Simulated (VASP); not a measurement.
Calculation: optB88-vdW, VASP's PBE PAW potentials (set 64) (plane waves; VASP 6.6.1).

VASP ran on this input.

File POSCAR:
```
K
1.0
 -2.5265946608   2.5265946608   2.5265946608
  2.5265946608  -2.5265946608   2.5265946608
  2.5265946608   2.5265946608  -2.5265946608
K
1
Cartesian
  0.0000000000   0.0000000000   0.0000000000
```

### KPOINTS
```
Automatic
0
G
 10 10 10
0 0 0
```

### INCAR
```
# general
SYSTEM    =  K
PREC      =  Accurate
ENCUT     =  520   # plane-wave cut-off (eV)
LREAL     =  .False.   # projection in real space or not
LASPH     =  .True.   # aspherical one-centre terms

# electronic loop
EDIFF     =  1E-7   # SCF stop (eV)
NELM      =  100
ALGO      =  Normal

# smearing
ISMEAR    =  1   # Methfessel-Paxton
SIGMA     =  0.1   # width (eV)

# functional
GGA       =  BO
LUSE_VDW  =  .True.
AGGAC     =  0.0
PARAM1    =  0.1833333333
PARAM2    =  0.22

# ions
ISIF      =  2

# output
LWAVE     =  .False.
LCHARG    =  .False.
```

POTCAR, in this order: K_sv (PBE.64 set). Program: vasp_std.

Output

### OUTCAR
```
 ion  position               nearest neighbor table
   1  0.000  0.000  0.000-
  LATTYP: Found a body centered cubic cell.
 ALAT       =     5.0531893216
 Subroutine PRICEL returns:
 Original cell was already a primitive cell.
 Subroutine GETGRP returns: Found 48 space group operations
The static configuration has the point symmetry O_h .
The dynamic configuration has the point symmetry O_h .
 Subroutine INISYM returns: Found 48 space group operations
 Subroutine IBZKPT returns following result:
 Found     47 irreducible k-points:

 Following reciprocal coordinates:
            Coordinates               Weight
  0.000000  0.000000  0.000000      1.000000
  0.100000  0.000000  0.000000     12.000000
  0.200000  0.000000  0.000000     12.000000
  0.300000  0.000000  0.000000     12.000000
  0.400000  0.000000  0.000000     12.000000
  0.500000  0.000000  0.000000      6.000000
  0.100000  0.100000  0.000000     24.000000
  0.200000  0.100000 -0.000000     48.000000
  0.300000  0.100000  0.000000     48.000000
  0.400000  0.100000  0.000000     48.000000
  0.200000  0.200000  0.000000     24.000000
  0.300000  0.200000 -0.000000     48.000000
  0.400000  0.200000  0.000000     24.000000
  0.300000  0.300000  0.000000     24.000000
  0.100000  0.100000  0.100000      8.000000
  0.200000  0.100000  0.100000     24.000000
  0.300000  0.100000  0.100000     24.000000
  0.400000  0.100000  0.100000     12.000000
 -0.100000  0.100000  0.100000      6.000000
  0.200000  0.200000  0.100000     24.000000
  0.300000  0.200000  0.100000     48.000000
 -0.200000  0.200000  0.100000     24.000000
  0.300000  0.300000  0.100000      8.000000
 -0.300000  0.300000  0.100000     24.000000
 -0.200000  0.300000  0.100000     24.000000
 -0.400000  0.400000  0.100000     24.000000
 -0.300000  0.400000  0.100000     48.000000
  0.500000  0.500000  0.100000     12.000000
 -0.400000  0.500000  0.100000     48.000000
 -0.300000  0.500000  0.100000     24.000000
 -0.400000 -0.400000  0.100000     24.000000
  0.200000  0.200000  0.200000      8.000000
  0.300000  0.200000  0.200000     12.000000
 -0.200000  0.200000  0.200000      6.000000
 -0.300000  0.300000  0.200000     24.000000
 -0.400000  0.400000  0.200000     24.000000
 -0.300000  0.400000  0.200000     24.000000
  0.500000  0.500000  0.200000     12.000000
 -0.400000  0.500000  0.200000     48.000000
 -0.400000 -0.400000  0.200000      8.000000
   k-points           NKPTS =     47   k-points in BZ     NKDIM =     47   number of bands    NBANDS=      8
   number of dos      NEDOS =    301   number of ions     NIONS =      1
   total plane-waves  NPLWV =  46656
   dimension x,y,z NGX =    36 NGY =   36 NGZ =   36
   dimension x,y,z NGXF=    72 NGYF=   72 NGZF=   72
   ions per type =               1
   PREC   = accura    normal or accurate (medium, high low for compatibility)
   ISTART =      0    job   : 0-new  1-cont  2-samecut
   ICHARG =      2    charge: 1-file 2-atom 10-const
   ISPIN  =      1    spin polarized calculation?
   LNONCOLLINEAR =      F non collinear calculations
   LSORBIT =      F    spin-orbit coupling
   INIWAV =      1    electr: 0-lowe 1-rand  2-diag
   ENCUT  =  520.0 eV  38.22 Ry    6.18 a.u.   8.14  8.14  8.14*2*pi/ulx,y,z
   NELM   =    100;   NELMIN=  2; NELMDL= -5     # of ELM steps
   EDIFF  = 0.1E-06   stopping-criterion for ELM
   LREAL  =      F    real-space projection
   NLSPLINE    = F    spline interpolate recip. space projectors
   LMAXMIX     =    2 max onsite mixed and CHGCAR
   VOSKOWN=      0    Vosko Wilk Nusair interpolation
...
```

File OSZICAR:
```
       N       E                     dE             d eps       ncg     rms          rms(c)
DAV:   1     0.479876031918E+02    0.47988E+02   -0.37410E+03   752   0.872E+02
DAV:   2     0.255914318443E+01   -0.45428E+02   -0.45175E+02   760   0.220E+02
DAV:   3     0.123884768552E+01   -0.13203E+01   -0.13110E+01  1280   0.337E+01
DAV:   4     0.122133987631E+01   -0.17508E-01   -0.17506E-01  1088   0.304E+00
DAV:   5     0.122118343656E+01   -0.15644E-03   -0.15644E-03  1296   0.188E-01    0.325E+00
DAV:   6     0.122137669286E+01    0.19326E-03   -0.11331E-03  1208   0.224E-01    0.196E+00
DAV:   7     0.122078386179E+01   -0.59283E-03   -0.32870E-03  1096   0.383E-01    0.483E-02
DAV:   8     0.122054347795E+01   -0.24038E-03   -0.35536E-04  1080   0.146E-01    0.123E-02
DAV:   9     0.122048880729E+01   -0.54671E-04   -0.98604E-05   976   0.488E-02    0.669E-03
DAV:  10     0.122048152975E+01   -0.72775E-05   -0.18048E-05  1096   0.247E-02    0.214E-03
DAV:  11     0.122048054352E+01   -0.98623E-06   -0.16019E-06  1096   0.812E-03    0.109E-03
DAV:  12     0.122048034739E+01   -0.19612E-06   -0.11687E-06   960   0.465E-03    0.255E-04
DAV:  13     0.122048032976E+01   -0.17633E-07   -0.17370E-08  1064   0.772E-04
   1 F= 0.12204803E+01 E0= 0.12208207E+01  d E =-.102108E-02
```

File OUTCAR:
```
------------------------ aborting loop because EDIFF is reached ----------------------------------------
  FORCE on cell =-STRESS in cart. coord.  units (eV):
  Direction    XX          YY          ZZ          XY          YZ          ZX
  --------------------------------------------------------------------------------------
  Total        0.1170667      0.1170667      0.1170667      0.0000000     -0.0000000      0.0000000
  in kB        2.9072158      2.9072158      2.9072158      0.0000000     -0.0000000      0.0000000
  external PRESSURE =       2.9072158 kB  Pullay stress =       0.0000000 kB
  volume of cell :       64.52
      direct lattice vectors                 reciprocal lattice vectors
    -2.526594661  2.526594661  2.526594661     0.000000000  0.197894822  0.197894822
     2.526594661 -2.526594661  2.526594661     0.197894822  0.000000000  0.197894822
     2.526594661  2.526594661 -2.526594661     0.197894822  0.197894822  0.000000000
 POSITION                                       TOTAL-FORCE (eV/Angst)
 -----------------------------------------------------------------------------------
      0.00000      0.00000      0.00000         0.000000      0.000000     -0.000000
 -----------------------------------------------------------------------------------
    total drift:                               -0.000000     -0.000000      0.000000
  FREE ENERGIE OF THE ION-ELECTRON SYSTEM (eV)
  ---------------------------------------------------
  free  energy   TOTEN  =         1.2204803298 eV

  energy  without entropy=        1.2215014086  energy(sigma->0) =        1.22082069
```
(Selected blocks of OUTCAR.)

The compound is K in the bcc structure. This cell is one point of a volume scan, at 0.94 of the reference volume.
